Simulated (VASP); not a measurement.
# TaSeS in VASP: further runs

The runs below take TaSeS through single point, with PBE+D3(BJ).

Program: VASP 6.6.1. These are calculated values, not measurements. Logs are shortened: lines on timing, memory, paths and dates and some standing lists are left out, and cuts for length are marked.

## 1. The cell of the first run

The cell holds a slab with vacuum, 6 atoms: a = 3.401 Å, b = 3.401 Å, c = 23.903 Å, α = 90.00°, β = 90.00°, γ = 120.00°.

The cell was built by a generator and needn't be a form met in nature.

## 2. Single point, PBE+D3(BJ) (upper layer slid by (1/6, 2/6) of the cell)

INCAR reads:

```
PREC     = Accurate       # precision mode
ENCUT    = 520            # plane-wave cutoff, eV
EDIFF    = 1E-6           # SCF threshold, eV
ISMEAR   = 0              # smearing method
SIGMA    = 0.1            # smearing width, eV
LREAL    = F              # projectors in reciprocal space
LASPH    = T              # aspherical terms in the spheres
NELM     = 100            # most SCF steps
ALGO     = Fast           # electronic algorithm
ISIF     = 2              # what is computed and relaxed
LWAVE    = F              # write WAVECAR
LCHARG   = F              # write CHGCAR
LDIPOL   = T            
IDIPOL   = 3            
DIPOL    = 0.5 0.5 0.391
GGA      = PE             # functional
IVDW     = 12             # dispersion correction
NBANDS   = 32             # bands
```

KPOINTS reads:

```
Automatic mesh
0
Gamma
  12 12 1
```

POSCAR reads:

```
TaSeS
1.0
    3.4014425588      0.0000000000      0.0000000000
   -1.7007212794      2.9457356654      0.0000000000
    0.0000000000      0.0000000000     23.9034007118
Ta S Se
2 2 2
Direct
    0.0000000000      0.0000000000      0.2595881644
   -0.1666666667      0.6666666667      0.5282403296
    0.3333333333      0.6666666667      0.3222010311
    0.1666666667      1.3333333333      0.5908531963
    0.6666666667      0.3333333333      0.1882577318
    0.5000000000      1.0000000000      0.4569098969
```

Potentials or basis: VASP PAW PBE potentials, release 64 (Ta_pv, S, Se).

Run with:

```console
cat potpaw_PBE.64/Ta_pv/POTCAR potpaw_PBE.64/S/POTCAR potpaw_PBE.64/Se/POTCAR > POTCAR
mpirun -np 1 vasp_std > vasp.out
```

OUTCAR:

```text
PREC = Accurate
   ENCUT = 520
   EDIFF = 1E-6
   ISMEAR = 0
   LREAL = F
   LASPH = T
   NELM = 100
   ISIF = 2
   GGA = PE
   IVDW = 12
 IVDW          = 12

 ion  position               nearest neighbor table
   1  0.000  0.000  0.260-   3 2.47   3 2.47   3 2.47   5 2.60   5 2.60   5 2.60
   2  0.833  0.667  0.528-   4 2.47   4 2.47   4 2.47   6 2.60   6 2.60   6 2.60
   3  0.333  0.667  0.322-   1 2.47   1 2.47   1 2.47
   4  0.167  0.333  0.591-   2 2.47   2 2.47   2 2.47
   5  0.667  0.333  0.188-   1 2.60   1 2.60   1 2.60
   6  0.500  0.000  0.457-   2 2.60   2 2.60   2 2.60

  LATTYP: Found a hexagonal cell.
 ALAT       =     3.4014425588
 C/A-ratio  =     7.0274303619

  Lattice vectors:

 A1 = (   3.4014425588,   0.0000000000,   0.0000000000)
 A2 = (  -1.7007212794,   2.9457356654,   0.0000000000)
 A3 = (   0.0000000000,   0.0000000000,  23.9034007118)

Analysis of symmetry for initial positions (statically):
=====================================================================
 Subroutine PRICEL returns:
 Original cell was already a primitive cell.

 Routine SETGRP: Setting up the symmetry group for a
 hexagonal supercell.

 Subroutine GETGRP returns: Found  2 space group operations
 (whereof  2 operations were pure point group operations)
 out of a pool of 24 trial point group operations.

The static configuration has the point symmetry C_1h.

Analysis of symmetry for dynamics (positions and initial velocities):
=====================================================================
 Subroutine PRICEL returns:
 Original cell was already a primitive cell.

 Routine SETGRP: Setting up the symmetry group for a
 hexagonal supercell.

 Subroutine GETGRP returns: Found  2 space group operations
 (whereof  2 operations were pure point group operations)
 out of a pool of 24 trial point group operations.

The dynamic configuration has the point symmetry C_1h.

 Subroutine INISYM returns: Found  2 space group operations
 (whereof  2 operations are pure point group operations),
 and found     1 'primitive' translations

----------------------------------------------------------------------------------------

                                     Primitive cell

  volume of cell :     239.5061

  direct lattice vectors                    reciprocal lattice vectors
     3.401442559  0.000000000  0.000000000     0.293992911  0.169736886  0.000000000
    -1.700721279  2.945735665  0.000000000     0.000000000  0.339473773  0.000000000
     0.000000000  0.000000000 23.903400712     0.000000000  0.000000000  0.041835052

  length of vectors
     3.401442559  3.401442559 23.903400712     0.339473773  0.339473773  0.041835052

  position of ions in fractional coordinates (direct lattice)
     0.000000000  0.000000000  0.259588164
     0.833333333  0.666666667  0.528240330
     0.333333333  0.666666667  0.322201031
     0.166666667  0.333333333  0.590853196
     0.666666667  0.333333333  0.188257732
     0.500000000  0.000000000  0.456909897

  ion indices of the primitive-cell ions
   primitive index   ion index
                 1           1
                 2           2
                 3           3
                 4           4
                 5           5
                 6           6

----------------------------------------------------------------------------------------

 KPOINTS: Automatic mesh

Automatic generation of k-mesh.
 Grid dimensions read from file:
 generate k-points for:   12   12    1

 Generating k-lattice:

  Cartesian coordinates                     Fractional coordinates (reciprocal lattice)
     0.024499409  0.014144741  0.000000000     0.083333333  0.000000000  0.000000000
     0.000000000  0.028289481  0.000000000     0.000000000  0.083333333  0.000000000
     0.000000000  0.000000000  0.041835052     0.000000000  0.000000000  1.000000000

  Length of vectors
     0.028289481  0.028289481  0.041835052

  Shift w.r.t. Gamma in fractional coordinates (k-lattice)
     0.000000000  0.000000000  0.000000000

 Subroutine IBZKPT returns following result:
 ===========================================

 Found     43 irreducible k-points:

 Following reciprocal coordinates:
            Coordinates               Weight
  0.000000  0.000000  0.000000      1.000000
  0.083333 -0.000000  0.000000      4.000000
  0.000000  0.083333  0.000000      2.000000
  0.166667  0.000000  0.000000      4.000000
  0.000000  0.166667  0.000000      2.000000
  0.250000 -0.000000  0.000000      4.000000
[... 16 lines left out ...]
 -0.083333  0.416667  0.000000      4.000000
 -0.416667  0.333333  0.000000      4.000000
 [... further k-points ...]
   k-points           NKPTS =     43   k-points in BZ     NKDIM =     43   number of bands    NBANDS=     32
   number of dos      NEDOS =    301   number of ions     NIONS =      6
   total plane-waves  NPLWV = 141120
   dimension x,y,z NGX =    28 NGY =   28 NGZ =  180
   dimension x,y,z NGXF=    56 NGYF=   56 NGZF=  360
   ions per type =               2   2   2
   NGX,Y,Z   is equivalent  to a cutoff of  13.69, 13.69, 12.52 a.u.
   NGXF,Y,Z  is equivalent  to a cutoff of  27.37, 27.37, 25.04 a.u.
 SYSTEM =  unknown system
   PREC   = accura    normal or accurate (medium, high low for compatibility)
   ISTART =      0    job   : 0-new  1-cont  2-samecut
   ICHARG =      2    charge: 1-file 2-atom 10-const
   ISPIN  =      1    spin polarized calculation?
   LNONCOLLINEAR =      F non collinear calculations
   LSORBIT =      F    spin-orbit coupling
   LASPH  =      T    aspherical Exc in radial PAW
   ENCUT  =  520.0 eV  38.22 Ry    6.18 a.u.   6.32  6.32 44.44*2*pi/ulx,y,z
   NELM   =    100;   NELMIN=  2; NELMDL= -5     # of ELM steps
   EDIFF  = 0.1E-05   stopping-criterion for ELM
   LREAL  =      F    real-space projection
   EDIFFG = 0.1E-04   stopping-criterion for IOM
   NSW    =      0    number of steps for IOM
   IBRION =     -1    ionic relax: 0-MD 1-quasi-New 2-CG
   NFREE  =      0    steps in history (QN), initial steepest desc. (CG)
   ISIF   =      2    stress and relaxation
   ISYM   =      2    0-nonsym 1-usesym 2-fastsym
   POTIM  = 0.5000    time-step for ionic-motion
   TEBEG  =    0.0;   TEEND  =   0.0 temperature during run
   PSTRESS=    0.0 pullay stress
   NELECT =      46.0000    total number of electrons
   NUPDOWN=      -1.0000    fix difference up-down
   EMIN   =  10.00;   EMAX   =-10.00  energy-range for DOS
   EFERMI =   0.00;   METHOD = LEGACY
   ISMEAR =     0;   SIGMA  =   0.10  broadening in eV -4-tet -1-fermi 0-gaus
   EFERMI_NEDOS =   21; number of points for ismear=-14 and -15
   IALGO  =     68    algorithm
   IMIX   =      4    mixing-type and parameters
     AMIX     =   0.40;   BMIX     =  1.00
     AMIX_MAG =   1.60;   BMIX_MAG =  1.00
  volume/ion in A,a.u.               =      39.92       269.38
  Fermi-wavevector in a.u.,A,eV,Ry     =   0.944543  1.784928 12.138603  0.892162
  Thomas-Fermi vector in A             =   2.072358
   LORBIT       =      0    0 simple, 1 ext, 2 COOP (PROOUT), +10 PAW based schemes
   GGA     = PE    functional components
   LHFCALC =     F    Hartree Fock is set to
   AEXX    =    0.0000 exact exchange contribution
   IVDW    =    12    specifies the selected vdW correction
   LEPSILON=     F    determine dielectric tensor
   LRPA    =     F    only Hartree local field effects (RPA)
 non-spin polarized calculation
 RMM-DIIS sequential band-by-band and
 Gauss-broadening in eV      SIGMA  =   0.10
  energy-cutoff  :      520.00
  volume of cell :      239.51
 maximum number of plane-waves:      6481
 NGX is ok and might be reduce to    28
   NGX = 13   NGY = 13   NGZ = 89

 dipolmoment           0.000000      0.000000     -0.000302 electrons x Angstroem

 number of electron      46.0000003 magnetization

 dipolmoment           0.000000      0.000000      0.022542 electrons x Angstroem

 Free energy of the ion-electron system (eV)
  ---------------------------------------------------
  ext. energy  EPLUGINS =         0.00000000
  ---------------------------------------------------
  free energy    TOTEN  =       -44.27848999 eV

  energy without entropy =      -44.26176679  energy(sigma->0) =      -44.27012839

 E-fermi :   0.3177     XC(G=0):  -5.8334

 val. band max:        0.2912111555   @ k =   0.4167   0.1667   0.0000
 cond. band min:       0.3308654274   @ k =  -0.1667  -0.4167   0.0000
 fundamental gap:      0.0396542719
 Fermi energy:         0.3177215508

 k-point     1 :       0.0000    0.0000    0.0000
  band No.  band energies     occupation
      1     -34.9813      2.00000
      2     -34.9781      2.00000
      3     -34.9776      2.00000
      4     -34.9769      2.00000
      5     -34.9742      2.00000
      6     -34.9714      2.00000
[... 24 lines left out ...]
     31       4.3199      0.00000
     32       4.3539      0.00000

 k-point     2 :       0.0833   -0.0000    0.0000
  band No.  band energies     occupation
      1     -34.9940      2.00000
      2     -34.9931      2.00000
      3     -34.9795      2.00000
      4     -34.9793      2.00000
      5     -34.9750      2.00000
      6     -34.9728      2.00000
[... 24 lines left out ...]
     31       4.2551      0.00000
     32       4.2899      0.00000

 k-point     3 :       0.0000    0.0833    0.0000
  band No.  band energies     occupation
      1     -34.9916      2.00000
      2     -34.9892      2.00000
      3     -34.9819      2.00000
      4     -34.9814      2.00000
      5     -34.9769      2.00000
      6     -34.9728      2.00000
[... 24 lines left out ...]
     31       4.2149      0.00000
     32       4.3210      0.00000

 k-point     4 :       0.1667    0.0000    0.0000
  band No.  band energies     occupation
      1     -35.0386      2.00000
      2     -35.0375      2.00000
      3     -34.9899      2.00000
      4     -34.9877      2.00000
      5     -34.9687      2.00000
      6     -34.9642      2.00000
[... 24 lines left out ...]
     31       4.2112      0.00000
     32       4.2444      0.00000

 k-point     5 :       0.0000    0.1667    0.0000
  band No.  band energies     occupation
      1     -35.0363      2.00000
      2     -35.0334      2.00000
      3     -34.9923      2.00000
      4     -34.9918      2.00000
      5     -34.9686      2.00000
      6     -34.9642      2.00000
[... 584 lines left out ...]
     31       4.3864      0.00000
     32       4.7439      0.00000

 k-point    22 :       0.3333    0.0833    0.0000
  band No.  band energies     occupation
      1     -35.1803      2.00000
      2     -35.1787      2.00000
      3     -35.0333      2.00000
      4     -35.0312      2.00000
      5     -34.9390      2.00000
      6     -34.9343      2.00000
[... 24 lines left out ...]
     31       4.8551      0.00000
     32       5.1938      0.00000

 k-point    23 :      -0.0833    0.4167    0.0000
  band No.  band energies     occupation
      1     -35.1783      2.00000
      2     -35.1752      2.00000
      3     -35.0354      2.00000
      4     -35.0348      2.00000
      5     -34.9389      2.00000
      6     -34.9343      2.00000
[... 24 lines left out ...]
     31       4.9368      0.00000
     32       5.3885      0.00000

 k-point    24 :      -0.4167    0.3333    0.0000
  band No.  band energies     occupation
      1     -35.1809      2.00000
      2     -35.1796      2.00000
      3     -35.0327      2.00000
      4     -35.0301      2.00000
      5     -34.9391      2.00000
      6     -34.9344      2.00000
[... 24 lines left out ...]
     31       4.8563      0.00000
     32       5.1677      0.00000

 [... further k-points ...]

------------------------ aborting loop because EDIFF is reached ----------------------------------------

 vacuum level on the upper side and lower side of the slab       (xc-potential included)         0.017        -0.356

 Edisp (eV)   -2.10778

 E8    (eV) :    -0.9567

  FORCE on cell =-STRESS in cart. coord.  units (eV):
  Direction    XX          YY          ZZ          XY          YZ          ZX
  --------------------------------------------------------------------------------------
  -------------------------------------------------------------------------------------
  Total      -0.39036    -0.18206    -0.23659     0.00000     0.32475     0.00000
  in kB      -2.61132    -1.21788    -1.58270     0.00000     2.17241     0.00000
  external pressure =       -1.80 kB  Pullay stress =        0.00 kB

 VOLUME and BASIS-vectors are now :
 -----------------------------------------------------------------------------
  energy-cutoff  :      520.00
  volume of cell :      239.51
      direct lattice vectors                 reciprocal lattice vectors
     3.401442559  0.000000000  0.000000000     0.293992911  0.169736886  0.000000000
    -1.700721279  2.945735665  0.000000000     0.000000000  0.339473773  0.000000000
     0.000000000  0.000000000 23.903400712     0.000000000  0.000000000  0.041835052

 POSITION                                       TOTAL-FORCE (eV/Angst)
 -----------------------------------------------------------------------------------
      0.00000      0.00000      6.20504         0.000000     -0.017697      0.049739
      1.70072      1.96382     12.62674         0.000000      0.013170     -0.137683
     -0.00000      1.96382      7.70170        -0.000000     -0.039339      0.009460
      0.00000      0.98191     14.12340        -0.000000      0.016700      0.062328
      1.70072      0.98191      4.50000         0.000000     -0.005987     -0.018098
      1.70072      0.00000     10.92170        -0.000000      0.033154      0.034254
 -----------------------------------------------------------------------------------
    total drift:                               -0.000000      0.000088     -0.000029

  FREE ENERGIE OF THE ION-ELECTRON SYSTEM (eV)
  ---------------------------------------------------
  free  energy   TOTEN  =       -46.3862723287 eV

  energy  without entropy=      -46.3695491291  energy(sigma->0) =      -46.37791073

 vacuum level on the upper side and lower side of the slab         5.201         4.822
```

Wall time 6.9 min (1 thread of AMD EPYC 9R45 (Zen 5), shared host); peak memory 0.52 GiB.

Results:

| Item | Value |
| --- | --- |
| Free energy | -46.3863 eV |
| Largest force | 0.138 eV/Å |
| Band gap on the k mesh | none (metal or under the smearing width) |
| Dispersion energy per atom | -0.351 eV |

Forces on the atoms (eV/Å):
```
Ta   0.000 -0.018  0.050
Ta   0.000  0.013 -0.138
S    0.000 -0.039  0.009
S    0.000  0.017  0.062
Se   0.000 -0.006 -0.018
Se   0.000  0.033  0.034
```

Levels at points of the mesh, in eV from the Fermi level:
| k point | band 19 | band 20 | band 21 | band 22 | band 23 | band 24 | band 25 | band 26 | band 27 | band 28 |
| --- | --- | --- | --- | --- | --- | --- | --- | --- | --- | --- |
| (0.00, 0.00, 0.00) | -0.30 | -0.29 | -0.26 | -0.24 | 0.10 | 0.16 | 0.16 | 0.17 | 0.18 | 0.60 |
| (0.50, 0.00, 0.00) | -3.07 | -2.49 | -1.64 | -1.63 | -1.21 | -0.98 | 2.40 | 2.41 | 2.89 | 2.91 |
| (0.00, 0.50, 0.00) | -2.84 | -2.72 | -1.68 | -1.58 | -1.16 | -1.12 | 2.40 | 2.41 | 2.89 | 2.93 |

The run has no spin-orbit coupling, so splittings on Ta are missing.

## 3. Single point, PBE+D3(BJ) (upper layer slid by (0/6, 0/6) of the cell)

INCAR reads:

```
SYSTEM = TaSeS
ALGO     = Fast           ! electronic algorithm
DIPOL    = 0.5 0.5 0.391
EDIFF    = 1E-7           ! SCF threshold, eV
ENCUT    = 520            ! plane-wave cutoff, eV
GGA      = PE             ! functional
IDIPOL   = 3            
ISIF     = 2              ! what is computed and relaxed
ISMEAR   = 0              ! smearing method
IVDW     = 12             ! dispersion correction
LASPH    = .True.         ! aspherical terms in the spheres
LCHARG   = .False.        ! write CHGCAR
LDIPOL   = .True.       
LREAL    = .False.        ! projectors in reciprocal space
LWAVE    = .False.        ! write WAVECAR
NBANDS   = 32             ! bands
NELM     = 100            ! most SCF steps
PREC     = Accurate       ! precision mode
SIGMA    = 0.1            ! smearing width, eV
```

KPOINTS reads:

```
k-points
0
Gamma
  12 12 1
  0 0 0
```

POSCAR reads:

```
TaSeS
1.0
    3.4014425588      0.0000000000      0.0000000000
   -1.7007212794      2.9457356654      0.0000000000
    0.0000000000      0.0000000000     23.9034007118
Ta S Se
2 2 2
Direct
    0.0000000000      0.0000000000      0.2595881644
   -0.3333333333      0.3333333333      0.5282403296
    0.3333333333      0.6666666667      0.3222010311
    0.0000000000      1.0000000000      0.5908531963
    0.6666666667      0.3333333333      0.1882577318
    0.3333333333      0.6666666667      0.4569098969
```

Potentials or basis: VASP PAW PBE potentials, release 64 (Ta_pv, S, Se).

Run with:

```console
cat potpaw_PBE.64/Ta_pv/POTCAR potpaw_PBE.64/S/POTCAR potpaw_PBE.64/Se/POTCAR > POTCAR
mpirun -np 1 vasp_std > vasp.out
```

It took 3.6 min on 1 thread of AMD EPYC 9R45 (Zen 5), shared host; peak memory 0.39 GiB.

Results (log left out):

```yaml
Free_energy: -46.3431 eV
Largest_force: 0.171 eV/Å
Band_gap_on_the_k_mesh: none (metal or under the smearing width)
Dispersion_energy_per_atom: -0.351 eV
```

Forces in eV/Å, atoms in the order of the input:
```
Ta   0.000  0.000  0.056
Ta   0.000  0.000 -0.158
S    0.000  0.000 -0.125
S    0.000  0.000  0.086
Se   0.000  0.000 -0.031
Se   0.000  0.000  0.171
```

Levels at points of the mesh, in eV from the Fermi level:
| k point | band 21 | band 22 | band 23 | band 24 | band 25 | band 26 |
| --- | --- | --- | --- | --- | --- | --- |
| (0.00, 0.00, 0.00) | -0.23 | -0.23 | 0.06 | 0.16 | 0.16 | 0.18 |
| (0.50, 0.00, 0.00) | -1.69 | -1.59 | -1.22 | -0.98 | 2.40 | 2.41 |

Spin-orbit coupling is left out, which matters for the levels of Ta.
